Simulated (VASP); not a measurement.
Write the native input for VASP 6.6.1 that does the following.

```
Task                   : single point
Functional             : PBE
Dispersion             : D3(BJ)
Potentials or basis    : VASP PAW PBE potentials, release 64 (Mo_sv, N)
Cutoff                 : 520 eV
k mesh                 : 18 × 18 × 1
Occupations            : gaussian, width 0.1 eV
Spin                   : no spin polarisation
Dipole correction      : yes
Further INCAR settings : ALGO = Fast; EDIFF = 1e-06; NBANDS = 24
```

The structure of Mo2N lies in POSCAR:

```
Mo2N
1.0
    2.9763200000      0.0000000000      0.0000000000
   -1.4881600000      2.5775687298      0.0000000000
    0.0000000000      0.0000000000     30.0000000000
Mo N
2 1
Direct
    0.3333333333      0.6666666667      0.5400054036
    0.6666666667      0.3333333333      0.4599945964
    0.0000000000      0.0000000000      0.5000000000
```

The cell was built by a generator and needn't be a form met in nature.

One way to write it, as run:

INCAR

```
ALGO = Fast
DIPOL = 0.5 0.5 0.500
EDIFF = 1E-6
ENCUT = 520
GGA = PE
IDIPOL = 3
ISIF = 2
ISMEAR = 0
IVDW = 12
LASPH = True
LCHARG = False
LDIPOL = True
LREAL = False
LWAVE = False
NBANDS = 24
NELM = 100
PREC = Accurate
SIGMA = 0.1
```

KPOINTS

```
k-points
0
Gamma
  18 18 1
```

Potentials or basis: VASP PAW PBE potentials, release 64 (Mo_sv, N).

The run is started by

```bash
$ cat potpaw_PBE.64/Mo_sv/POTCAR potpaw_PBE.64/N/POTCAR > POTCAR
$ mpirun -np 1 vasp_std > vasp.out
```

It gave:

- Largest force: 0.472 eV/Å
- Band gap on the k mesh: none (metal or under the smearing width)
- Dispersion energy per atom: -0.306 eV

Wall time 3.9 min on 1 thread of Intel(R) Xeon(R) Platinum 8488C (Sapphire Rapids) (shared host), peak memory 0.46 GiB.
